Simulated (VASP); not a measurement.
These are r2SCAN+rVV10, VASP's PBE PAW potentials (set 64) (plane waves; VASP 6.6.1) values and carry that method's errors.

VASP ran on this input.

File POSCAR:
```
SrVO3
1
    3.8155530627     0.0000000000     0.0000000000
    0.0000000000     3.8155530627     0.0000000000
   -0.0000000000    -0.0000000000     3.8155530627
Sr V O
1 1 3
Direct
  0.0000000000   0.0000000000   0.0000000000
  0.5000000000   0.5000000000   0.5000000000
  0.5000000000   0.0000000000   0.5000000000
  0.0000000000   0.5000000000   0.5000000000
  0.5000000000   0.5000000000   0.0000000000
```

### KPOINTS
```
Automatic mesh
0
Gamma
7 7 7
0 0 0
```

### INCAR
```
# general
SYSTEM    =  SrVO3
PREC      =  Accurate
ENCUT     =  520   # plane-wave cut-off (eV)
LREAL     =  .FALSE.   # projection in real space or not
LASPH     =  .TRUE.

# electronic loop
EDIFF     =  1E-6   # SCF stop (eV)
NELM      =  100
ALGO      =  Normal
LMAXMIX   =  4
LMIXTAU   =  .TRUE.

# smearing
ISMEAR    =  1   # Methfessel-Paxton
SIGMA     =  0.1   # width (eV)

# functional
METAGGA   =  R2SCAN
LUSE_VDW  =  .TRUE.
BPARAM    =  11.95
CPARAM    =  0.0093

# ions
IBRION    =  2   # conjugate gradients
NSW       =  60   # most ionic steps
ISIF      =  3
EDIFFG    =  -0.02   # ionic stop

# output
LWAVE     =  .FALSE.
LCHARG    =  .FALSE.
```

POTCAR, in this order: Sr_sv V_sv O (PBE.64 set). Program: vasp_std.

The resulting files:

OSZICAR:
```
       N       E                     dE             d eps       ncg     rms          rms(c)
DAV:   1     0.434322848183E+03    0.43432E+03   -0.24560E+04   960   0.182E+03
DAV:   2    -0.587382420813E+02   -0.49306E+03   -0.48909E+03  1248   0.505E+02
DAV:   3    -0.840428817144E+02   -0.25305E+02   -0.25236E+02   992   0.129E+02
DAV:   4    -0.849705886013E+02   -0.92771E+00   -0.92609E+00  1744   0.206E+01
DAV:   5    -0.849768055246E+02   -0.62169E-02   -0.62540E-02  1112   0.149E+00    0.430E+01
DAV:   6    -0.623368476967E+02    0.22640E+02   -0.77312E+01  1352   0.786E+01    0.159E+01
DAV:   7    -0.612937191064E+02    0.10431E+01   -0.14956E+01  1072   0.372E+01    0.136E+01
DAV:   8    -0.616475379052E+02   -0.35382E+00   -0.43302E+00  1088   0.176E+01    0.357E+00
DAV:   9    -0.608378104800E+02    0.80973E+00   -0.13843E+00  1064   0.110E+01    0.147E+00
DAV:  10    -0.613103672011E+02   -0.47256E+00   -0.42600E-01   984   0.548E+00    0.831E-01
DAV:  11    -0.613951485958E+02   -0.84781E-01   -0.36429E-02  1184   0.156E+00    0.374E-01
DAV:  12    -0.613877956595E+02    0.73529E-02   -0.51616E-03  1064   0.547E-01    0.250E-01
DAV:  13    -0.614107436209E+02   -0.22948E-01   -0.94922E-03   976   0.101E+00    0.612E-02
DAV:  14    -0.614108952006E+02   -0.15158E-03   -0.25673E-04  1296   0.158E-01    0.308E-02
DAV:  15    -0.614109213638E+02   -0.26163E-04   -0.64183E-05  1224   0.714E-02    0.340E-02
DAV:  16    -0.614109747192E+02   -0.53355E-04   -0.52016E-05   992   0.737E-02    0.120E-02
DAV:  17    -0.614109803060E+02   -0.55869E-05   -0.65557E-06   920   0.243E-02    0.309E-03
DAV:  18    -0.614109800583E+02    0.24773E-06   -0.11690E-06   520   0.118E-02
   1 F= -.61410980E+02 E0= -.61409986E+02  d E =-.614110E+02
       N       E                     dE             d eps       ncg     rms          rms(c)
DAV:   1    -0.614686929604E+02   -0.57713E-01   -0.15547E+00   976   0.133E+01    0.280E+00
DAV:   2    -0.614197663744E+02    0.48927E-01   -0.21979E-01  1000   0.494E+00    0.749E-01
DAV:   3    -0.614137580517E+02    0.60083E-02   -0.63011E-02  1008   0.192E+00    0.576E-01
DAV:   4    -0.614109340040E+02    0.28240E-02   -0.10409E-02  1192   0.104E+00    0.149E-01
DAV:   5    -0.614106678924E+02    0.26611E-03   -0.15307E-03  1384   0.302E-01    0.114E-01
DAV:   6    -0.614106187159E+02    0.49177E-04   -0.47069E-04  1392   0.202E-01    0.587E-02
DAV:   7    -0.614106710880E+02   -0.52372E-04   -0.26272E-04   976   0.185E-01    0.295E-02
DAV:   8    -0.614107751144E+02   -0.10403E-03   -0.11823E-04  1224   0.110E-01    0.653E-03
DAV:   9    -0.614107811007E+02   -0.59863E-05   -0.17001E-05  1264   0.360E-02    0.488E-03
DAV:  10    -0.614107828195E+02   -0.17189E-05   -0.61462E-06   960   0.227E-02    0.232E-03
DAV:  11    -0.614107825633E+02    0.25624E-06   -0.20911E-06   528   0.140E-02
   2 F= -.61410783E+02 E0= -.61409768E+02  d E =0.197495E-03
       N       E                     dE             d eps       ncg     rms          rms(c)
DAV:   1    -0.614278873296E+02   -0.17105E-01   -0.41182E-01   984   0.683E+00    0.146E+00
DAV:   2    -0.614145806849E+02    0.13307E-01   -0.54391E-02  1032   0.245E+00    0.366E-01
DAV:   3    -0.614132074387E+02    0.13732E-02   -0.14847E-02   984   0.916E-01    0.284E-01
DAV:   4    -0.614124997883E+02    0.70765E-03   -0.26138E-03  1208   0.523E-01    0.738E-02
DAV:   5    -0.614124427414E+02    0.57047E-04   -0.40571E-04  1480   0.152E-01    0.551E-02
DAV:   6    -0.614124494382E+02   -0.66968E-05   -0.95283E-05  1376   0.890E-02    0.290E-02
DAV:   7    -0.614124549427E+02   -0.55045E-05   -0.56374E-05  1008   0.837E-02    0.142E-02
DAV:   8    -0.614124867092E+02   -0.31767E-04   -0.27660E-05  1200   0.548E-02    0.340E-03
DAV:   9    -0.614124882408E+02   -0.15316E-05   -0.38303E-06   872   0.176E-02    0.218E-03
DAV:  10    -0.614124888841E+02   -0.64331E-06   -0.13013E-06   480   0.114E-02
   3 F= -.61412489E+02 E0= -.61411484E+02  d E =-.150883E-02
```

OUTCAR:
```
------------------------ aborting loop because EDIFF is reached ----------------------------------------
  FORCE on cell =-STRESS in cart. coord.  units (eV):
  Direction    XX          YY          ZZ          XY          YZ          ZX
  --------------------------------------------------------------------------------------
  Total        0.0011531      0.0011531      0.0011531      0.0000000      0.0000000     -0.0000000
  in kB        0.0330451      0.0330451      0.0330451      0.0000000      0.0000000     -0.0000000
  external PRESSURE =       0.0330451 kB  Pullay stress =       0.0000000 kB
  volume of cell :       55.91
      direct lattice vectors                 reciprocal lattice vectors
     3.823775299  0.000000000  0.000000000     0.261521643 -0.000000000  0.000000000
     0.000000000  3.823775299  0.000000000    -0.000000000  0.261521643  0.000000000
    -0.000000000 -0.000000000  3.823775299    -0.000000000 -0.000000000  0.261521643
 POSITION                                       TOTAL-FORCE (eV/Angst)
 -----------------------------------------------------------------------------------
      0.00000      0.00000      0.00000        -0.000000      0.000000      0.000000
      1.91189      1.91189      1.91189         0.000000     -0.000000      0.000000
      1.91189     -0.00000      1.91189        -0.000000     -0.000000      0.000000
     -0.00000      1.91189      1.91189         0.000000      0.000000      0.000000
      1.91189      1.91189      0.00000        -0.000000      0.000000      0.000000
 -----------------------------------------------------------------------------------
    total drift:                                0.000000      0.000000      0.000000
  FREE ENERGIE OF THE ION-ELECTRON SYSTEM (eV)
  ---------------------------------------------------
  free  energy   TOTEN  =       -61.4124888841 eV

  energy  without entropy=      -61.4094755889  energy(sigma->0) =      -61.41148445

 reached required accuracy - stopping structural energy minimisation
```
(Selected blocks of OUTCAR.)

**CONTCAR**
```
SrVO3
   1.00000000000000
     3.8237752987327234    0.0000000000000000    0.0000000000000000
     0.0000000000000000    3.8237752987327234    0.0000000000000000
    -0.0000000000000000   -0.0000000000000000    3.8237752987327234
  Sr              V               O
     1     1     3
Direct
     0.0000000000000000    0.0000000000000000    0.0000000000000000
     0.5000000000000000    0.5000000000000000    0.5000000000000000
     0.5000000000000000    0.0000000000000000    0.5000000000000000
     0.0000000000000000    0.5000000000000000    0.5000000000000000
     0.5000000000000000    0.5000000000000000    0.0000000000000000
```

The compound is SrVO3 in the cubic perovskite structure. This run relaxes it. Symmetry was kept, so distortions that lower it aren't found. The start is the result of an earlier pass. The run is not spin-polarised, so no magnetic state was tried. The electron count is odd and the run is not spin-polarised, which forces a metal.
